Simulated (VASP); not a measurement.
OSZICAR of a VASP run on TlCl (CsCl type):

OSZICAR:
```
       N       E                     dE             d eps       ncg     rms          rms(c)
DAV:   1     0.832153649040E+02    0.83215E+02   -0.88472E+03  1068   0.101E+03
DAV:   2    -0.306971451106E+01   -0.86285E+02   -0.83148E+02  1220   0.220E+02
DAV:   3    -0.643821190927E+01   -0.33685E+01   -0.33623E+01  1088   0.409E+01
DAV:   4    -0.646333052537E+01   -0.25119E-01   -0.25118E-01  1196   0.427E+00
DAV:   5    -0.646366941765E+01   -0.33889E-03   -0.33889E-03  1154   0.472E-01    0.303E+00
RMM:   6    -0.604848859637E+01    0.41518E+00   -0.58120E-01   980   0.353E+00    0.190E+00
RMM:   7    -0.601865376857E+01    0.29835E-01   -0.16564E-01   980   0.175E+00    0.135E+00
RMM:   8    -0.602056929040E+01   -0.19155E-02   -0.47258E-02   980   0.155E+00    0.591E-01
RMM:   9    -0.601611854301E+01    0.44507E-02   -0.52970E-03   981   0.463E-01    0.318E-01
RMM:  10    -0.601573507346E+01    0.38347E-03   -0.38489E-03   980   0.321E-01    0.411E-02
RMM:  11    -0.601581998552E+01   -0.84912E-04   -0.37673E-04   872   0.109E-01    0.655E-02
RMM:  12    -0.601581159641E+01    0.83891E-05   -0.53299E-05   751   0.452E-02
   1 F= -.60158116E+01 E0= -.60158116E+01  d E =-.601581E+01
```

Problem. Which electronic solver shows in the log?

Solution. It is blocked Davidson (ALGO = Normal, or the opening steps of other solvers) and then RMM-DIIS (ALGO = Fast or VeryFast). The INCAR had ALGO = Fast.

Problem. Can the final energy be trusted as converged?

Solution. The run converged. It stopped with EDIFF = 1E-5, NELM = 100, NSW = 20 and EDIFFG = -0.03 after 1 ionic step (PBE GGA, plane waves, VASP's PBE PAW potentials (set 64)).

The compound is TlCl in the CsCl type structure. It was relaxed first.
